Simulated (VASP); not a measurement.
# HCl in VASP: further runs, part 2 of 4

VASP 6.6.1. The steps go on from the part before.

### Step 3. Single point, PBE+D3(BJ)

Input file INCAR:

```
PREC = Accurate
ENCUT = 520
EDIFF = 1E-7
ISMEAR = -1
SIGMA = 0.05
LREAL = Auto
LASPH = T
NELM = 60
ALGO = Normal
ISIF = 2
LWAVE = F
LCHARG = F
GGA = PE
IVDW = 12
NBANDS = 56
```

Input file KPOINTS:

```
Automatic mesh
0
Gamma
  1 1 1
```

Input file POSCAR:

```
HCl
1.0
    7.4168600000      0.0000000000      0.0000000000
    0.0000000000      7.4168600000      0.0000000000
    0.0000000000      0.0000000000      7.4168600000
Cl H
10 10
Direct
    0.6080066227      0.4072612939      0.5969776968
    0.4373144430      0.1247293329      0.0127816893
    0.6085324517      0.6000382911      0.1298258293
   -0.0242150991      0.6788587084      0.5560978635
    1.0560533703      0.3909740780      0.9409103044
    0.3929830144      0.8482026087      0.6037730252
    0.7759078640      0.9564829321      0.3348721696
    0.0997726801      0.2183538586      0.5355096362
   -0.1348144633      0.0000674140      0.8412994178
    0.1909568200      0.7920198035      0.1633440566
    0.7323314718      0.2841364135      0.6355924205
    0.3514560070      0.1584363194      0.1600677376
    0.6655242245      0.5802051003      0.2924822634
    0.1269809596      0.7432929838      0.6139255696
    1.0117219416      0.5470643911      0.9982121814
    0.5560304495      0.8614427130      0.5047823472
    0.7916153197      1.1244246217      0.3730015128
    0.0480931284      0.1400862360      0.6828900640
   -0.0269655892     -0.0520435872      0.9792149238
    0.1338571848      0.7174329838      0.3271195627
```

Potentials or basis: VASP PAW PBE potentials, release 64 (Cl, H).

Started as:

```bash
cat potpaw_PBE.64/Cl/POTCAR potpaw_PBE.64/H/POTCAR > POTCAR
mpirun -np 1 vasp_gam > vasp.out
```

OUTCAR:

```text
PREC = Accurate
   ENCUT = 520
   EDIFF = 1E-7
   ISMEAR = -1
   LREAL = Auto
   LASPH = T
   NELM = 60
   ISIF = 2
   GGA = PE
   IVDW = 12
 IVDW          = 12

 ion  position               nearest neighbor table
   1  0.608  0.407  0.597-  11 1.33
   2  0.437  0.125  0.013-  12 1.29
   3  0.609  0.600  0.130-  13 1.29
   4  0.976  0.679  0.556-  14 1.29
   5  0.056  0.391  0.941-  15 1.28
   6  0.393  0.848  0.604-  16 1.42
[... 12 lines left out ...]
  19  0.973  0.948  0.979-   9 1.35
  20  0.134  0.717  0.327-  10 1.40

  LATTYP: Found a simple cubic cell.
 ALAT       =     7.4168600000

  Lattice vectors:

 A1 = (   7.4168600000,   0.0000000000,   0.0000000000)
 A2 = (   0.0000000000,   7.4168600000,   0.0000000000)
 A3 = (   0.0000000000,   0.0000000000,   7.4168600000)

Analysis of symmetry for initial positions (statically):
=====================================================================
 Subroutine PRICEL returns:
 Original cell was already a primitive cell.

 Routine SETGRP: Setting up the symmetry group for a
 simple cubic supercell.

 Subroutine GETGRP returns: Found  1 space group operations
 (whereof  1 operations were pure point group operations)
 out of a pool of 48 trial point group operations.

The static configuration has the point symmetry C_1 .

Analysis of symmetry for dynamics (positions and initial velocities):
=====================================================================
 Subroutine PRICEL returns:
 Original cell was already a primitive cell.

 Routine SETGRP: Setting up the symmetry group for a
 simple cubic supercell.

 Subroutine GETGRP returns: Found  1 space group operations
 (whereof  1 operations were pure point group operations)
 out of a pool of 48 trial point group operations.

The dynamic configuration has the point symmetry C_1 .

 Subroutine INISYM returns: Found  1 space group operations
 (whereof  1 operations are pure point group operations),
 and found     1 'primitive' translations

----------------------------------------------------------------------------------------

                                     Primitive cell

  volume of cell :     408.0001

  direct lattice vectors                    reciprocal lattice vectors
     7.416860000  0.000000000  0.000000000     0.134827946  0.000000000  0.000000000
     0.000000000  7.416860000  0.000000000     0.000000000  0.134827946  0.000000000
     0.000000000  0.000000000  7.416860000     0.000000000  0.000000000  0.134827946

  length of vectors
     7.416860000  7.416860000  7.416860000     0.134827946  0.134827946  0.134827946

  position of ions in fractional coordinates (direct lattice)
     0.608006623  0.407261294  0.596977697
     0.437314443  0.124729333  0.012781689
     0.608532452  0.600038291  0.129825829
     0.975784901  0.678858708  0.556097863
     0.056053370  0.390974078  0.940910304
     0.392983014  0.848202609  0.603773025
[... 12 lines left out ...]
     0.973034411  0.947956413  0.979214924
     0.133857185  0.717432984  0.327119563

  ion indices of the primitive-cell ions
   primitive index   ion index
                 1           1
                 2           2
                 3           3
                 4           4
                 5           5
                 6           6
[... 12 lines left out ...]
                19          19
                20          20

----------------------------------------------------------------------------------------

 KPOINTS: Automatic mesh

Automatic generation of k-mesh.
 Grid dimensions read from file:
 generate k-points for:    1    1    1

 Generating k-lattice:

  Cartesian coordinates                     Fractional coordinates (reciprocal lattice)
     0.134827946  0.000000000  0.000000000     1.000000000  0.000000000  0.000000000
     0.000000000  0.134827946  0.000000000     0.000000000  1.000000000  0.000000000
     0.000000000  0.000000000  0.134827946     0.000000000  0.000000000  1.000000000

  Length of vectors
     0.134827946  0.134827946  0.134827946

  Shift w.r.t. Gamma in fractional coordinates (k-lattice)
     0.000000000  0.000000000  0.000000000

 Subroutine IBZKPT returns following result:
 ===========================================

 Found      1 irreducible k-points:

 Following reciprocal coordinates:
            Coordinates               Weight
  0.000000  0.000000  0.000000      1.000000
   k-points           NKPTS =      1   k-points in BZ     NKDIM =      1   number of bands    NBANDS=     56
   number of dos      NEDOS =    301   number of ions     NIONS =     20
   total plane-waves  NPLWV = 175616
   dimension x,y,z NGX =    56 NGY =   56 NGZ =   56
   dimension x,y,z NGXF=   112 NGYF=  112 NGZF=  112
   ions per type =              10  10
   NGX,Y,Z   is equivalent  to a cutoff of  12.55, 12.55, 12.55 a.u.
   NGXF,Y,Z  is equivalent  to a cutoff of  25.10, 25.10, 25.10 a.u.
 SYSTEM =  unknown system
   PREC   = accura    normal or accurate (medium, high low for compatibility)
   ISTART =      0    job   : 0-new  1-cont  2-samecut
   ICHARG =      2    charge: 1-file 2-atom 10-const
   ISPIN  =      1    spin polarized calculation?
   LNONCOLLINEAR =      F non collinear calculations
   LSORBIT =      F    spin-orbit coupling
   LASPH  =      T    aspherical Exc in radial PAW
   ENCUT  =  520.0 eV  38.22 Ry    6.18 a.u.  13.79 13.79 13.79*2*pi/ulx,y,z
   NELM   =     60;   NELMIN=  2; NELMDL= -5     # of ELM steps
   EDIFF  = 0.1E-06   stopping-criterion for ELM
   LREAL  =      T    real-space projection
   EDIFFG = 0.1E-05   stopping-criterion for IOM
   NSW    =      0    number of steps for IOM
   IBRION =     -1    ionic relax: 0-MD 1-quasi-New 2-CG
   NFREE  =      0    steps in history (QN), initial steepest desc. (CG)
   ISIF   =      2    stress and relaxation
   ISYM   =      2    0-nonsym 1-usesym 2-fastsym
   POTIM  = 0.5000    time-step for ionic-motion
   TEBEG  =    0.0;   TEEND  =   0.0 temperature during run
   PSTRESS=    0.0 pullay stress
   NELECT =      80.0000    total number of electrons
   NUPDOWN=      -1.0000    fix difference up-down
   EMIN   =  10.00;   EMAX   =-10.00  energy-range for DOS
   EFERMI =   0.00;   METHOD = LEGACY
   ISMEAR =    -1;   SIGMA  =   0.05  broadening in eV -4-tet -1-fermi 0-gaus
   EFERMI_NEDOS =   21; number of points for ismear=-14 and -15
   IALGO  =     38    algorithm
   IMIX   =      4    mixing-type and parameters
     AMIX     =   0.40;   BMIX     =  1.00
     AMIX_MAG =   1.60;   BMIX_MAG =  1.00
  volume/ion in A,a.u.               =      20.40       137.67
  Fermi-wavevector in a.u.,A,eV,Ry     =   0.951082  1.797285 12.307251  0.904557
  Thomas-Fermi vector in A             =   2.079519
   LORBIT       =      0    0 simple, 1 ext, 2 COOP (PROOUT), +10 PAW based schemes
   GGA     = PE    functional components
   LHFCALC =     F    Hartree Fock is set to
   AEXX    =    0.0000 exact exchange contribution
   IVDW    =    12    specifies the selected vdW correction
   LEPSILON=     F    determine dielectric tensor
   LRPA    =     F    only Hartree local field effects (RPA)
 non-spin polarized calculation
  energy-cutoff  :      520.00
  volume of cell :      408.00
 maximum number of plane-waves:      5534
 NGX is ok and might be reduce to    54
   NGX = 27   NGY = 27   NGZ = 27

 number of electron      79.9999995 magnetization

 Free energy of the ion-electron system (eV)
  ---------------------------------------------------
  ext. energy  EPLUGINS =         0.00000000
  ---------------------------------------------------
  free energy    TOTEN  =       -59.98798528 eV

  energy without entropy =      -59.98798528  energy(sigma->0) =      -59.98798528

 E-fermi :  -0.9635     XC(G=0):  -6.9511

 val. band max:       -2.2328048819   @ k =   0.0000   0.0000   0.0000
 cond. band min:       2.4144272594   @ k =   0.0000   0.0000   0.0000
 fundamental gap:      4.6472321413
 Fermi energy:        -0.9635063313

 k-point     1 :       0.0000    0.0000    0.0000
  band No.  band energies     occupation
      1     -17.0806      2.00000
      2     -16.6969      2.00000
      3     -16.5843      2.00000
      4     -16.3569      2.00000
      5     -16.1339      2.00000
      6     -16.0613      2.00000
[... 44 lines left out ...]
     51       6.1382      0.00000
     52       6.5336      0.00000
 [bands above 52 left out]

------------------------ aborting loop because EDIFF is reached ----------------------------------------

 Edisp (eV)   -1.62458

 E8    (eV) :    -0.4940

  FORCE on cell =-STRESS in cart. coord.  units (eV):
  Direction    XX          YY          ZZ          XY          YZ          ZX
  --------------------------------------------------------------------------------------
  -------------------------------------------------------------------------------------
  Total      -0.05534     5.23481     0.18618     0.36975     2.25179     1.00559
  in kB      -0.21733    20.55662     0.73111     1.45197     8.84256     3.94884
  external pressure =        7.02 kB  Pullay stress =        0.00 kB

 VOLUME and BASIS-vectors are now :
 -----------------------------------------------------------------------------
  energy-cutoff  :      520.00
  volume of cell :      408.00
      direct lattice vectors                 reciprocal lattice vectors
     7.416860000  0.000000000  0.000000000     0.134827946  0.000000000  0.000000000
     0.000000000  7.416860000  0.000000000     0.000000000  0.134827946  0.000000000
     0.000000000  0.000000000  7.416860000     0.000000000  0.000000000  0.134827946

 POSITION                                       TOTAL-FORCE (eV/Angst)
 -----------------------------------------------------------------------------------
      4.50950      3.02060      4.42770         0.647575     -0.842349      0.203513
      3.24350      0.92510      0.09480        -0.017599      0.143573      0.051389
      4.51340      4.45040      0.96290         0.182212     -0.096557     -0.048889
      7.23726      5.03500      4.12450         0.143582     -0.683505      0.101980
      0.41574      2.89980      6.97860         0.058023     -0.061921      0.161180
      2.91470      6.29100      4.47810         2.144979      0.234891     -0.741985
[... 12 lines left out ...]
      7.21686      7.03086      7.26270        -0.701503      0.328555     -0.828681
      0.99280      5.32110      2.42620         0.156299      0.711282     -1.511094
 -----------------------------------------------------------------------------------
    total drift:                                0.001021     -0.001660      0.000498

  FREE ENERGIE OF THE ION-ELECTRON SYSTEM (eV)
  ---------------------------------------------------
  free  energy   TOTEN  =       -61.6125653481 eV

  energy  without entropy=      -61.6125653481  energy(sigma->0) =      -61.61256535
```

Run time: 59 s. Hardware: 1 thread of Intel Xeon Platinum 8259CL at 2.50GHz (Skylake/Cascade Lake), shared host; peak memory 0.42 GiB.

Results:

```
Free energy                : -61.6126 eV
Pressure                   : 0.7 GPa
Largest force              : 2.282 eV/Å
Dispersion energy per atom : -0.081 eV
```

Forces in eV/Å, atoms in the order of the input:
```
Cl   0.648 -0.842  0.204
Cl  -0.018  0.144  0.051
Cl   0.182 -0.097 -0.049
Cl   0.144 -0.684  0.102
Cl   0.058 -0.062  0.161
Cl   2.145  0.235 -0.742
Cl  -0.569  0.123 -0.295
Cl   0.308  0.246 -0.632
Cl   0.601 -0.637  1.261
Cl  -0.551 -0.599  1.280
H   -0.660  0.887 -0.132
H    0.049  0.003 -0.099
H   -0.041 -0.165  0.009
H    0.099 -0.042  0.022
H   -0.068  0.330  0.200
H   -1.734  0.046  0.835
H    0.010  0.260  0.076
H   -0.057 -0.187  0.088
H   -0.702  0.329 -0.829
H    0.156  0.711 -1.511
```

Levels at points of the mesh, in eV from the Fermi level:
```csv
k point,band 38,band 39,band 40,band 41,band 42,band 43
"(0.00, 0.00, 0.00)",-1.46,-1.33,-1.27,3.38,4.16,4.75
```

Caveat: the k points lie up to 0.85 Å⁻¹ apart; the atoms stand as in a frame of molecular dynamics.

### Step 4. Single point, PBE+D3(BJ)

Input file INCAR:

```
SYSTEM = HCl
  PREC = Accurate
  ENCUT = 520
  EDIFF = 1E-6
  ISMEAR = -1
  SIGMA = 0.05
  LREAL = Auto
  LASPH = .True.
  NELM = 100
  ALGO = Normal
  ISIF = 2
  LWAVE = .False.
  LCHARG = .False.
  GGA = PE
  IVDW = 12
  NBANDS = 56
```

Input file KPOINTS:

```
regular mesh
0
Gamma
  1 1 1
  0 0 0
```

Input file POSCAR:

```
HCl
1.0
    7.4168600000      0.0000000000      0.0000000000
    0.0000000000      7.4168600000      0.0000000000
    0.0000000000      0.0000000000      7.4168600000
Cl H
10 10
Direct
    0.6395428793      0.3900976963      0.6238354236
    0.4265147246      0.1906601985      0.0348530241
    0.6606839013      0.5751086039      0.0970491556
    0.0097076121      0.6249544956      0.5673020658
    1.0160903671      0.4171711479      0.9623749134
    0.4222946098      0.8383736514      0.6251837031
    0.7330190943      1.0155106069      0.3266206993
    0.1850243904      0.2144168826      0.5108900532
   -0.2080934519     -0.0439269448      0.8232729214
    0.1646788533      0.7936647045      0.1693169347
    0.4690664243      0.4030681447      0.6540368835
    0.2553101987      0.2170055792      0.0104626486
    0.5157168937      0.6750430775      0.0736565069
   -0.1493219503      0.6786564665      0.5732749438
    1.0339820355      0.3454696462      0.8038981456
    0.2980236920      0.9173154138      0.5177797612
    0.6056066853      0.9286544441      0.4207036401
    0.0698948072      0.2607167993      0.3906639737
   -0.1236641921      0.0182287383      0.9610805651
    0.0458684672      0.6944717846      0.2722311059
```

Started as:

```bash
cat potpaw_PBE.64/Cl/POTCAR potpaw_PBE.64/H/POTCAR > POTCAR
mpirun -np 1 vasp_gam > vasp.out
```

It took 59 s on 1 thread of Intel Xeon Platinum 8259CL at 2.50GHz (Skylake/Cascade Lake), shared host; peak memory 0.42 GiB.

It converged, with:

* Free energy: -61.9837 eV
* Pressure: 0.7 GPa
* Largest force: 1.793 eV/Å
* Dispersion energy per atom: -0.080 eV

Forces on the atoms (eV/Å):
```
Cl  -0.211  0.022 -0.035
Cl  -0.330 -0.240 -0.080
Cl  -0.891  0.714 -0.005
Cl   1.281 -0.285 -0.343
Cl   0.256 -0.503 -0.152
Cl  -0.942  0.439 -0.783
Cl  -0.429 -0.410  0.349
Cl   0.147 -0.128  0.116
Cl   0.187  0.193  0.037
Cl  -0.969 -0.682  0.844
H    0.103 -0.002  0.021
H    0.134  0.095  0.060
H    0.643 -0.445  0.242
H   -1.350  0.408  0.089
H   -0.100  0.024  0.119
H    0.825 -0.599  0.751
H    0.586  0.475 -0.339
H   -0.170  0.013 -0.113
H    0.031 -0.126  0.060
H    1.198  1.037 -0.839
```

Stress tensor (GPa, compression positive):
```
 0.88 -0.42  0.09
-0.42  0.78  0.64
 0.09  0.64  0.44
```

Levels at points of the mesh, in eV from the Fermi level:
```
           k point  band 37  band 38  band 39  band 40  band 41  band 42  band 43  band 44
(0.00, 0.00, 0.00)    -1.68    -1.47    -1.30    -1.20     3.35     4.44     4.70     4.86
```

Caveat: the k points lie up to 0.85 Å⁻¹ apart; the atoms stand as in a frame of molecular dynamics.

[end of part 2 of 4]
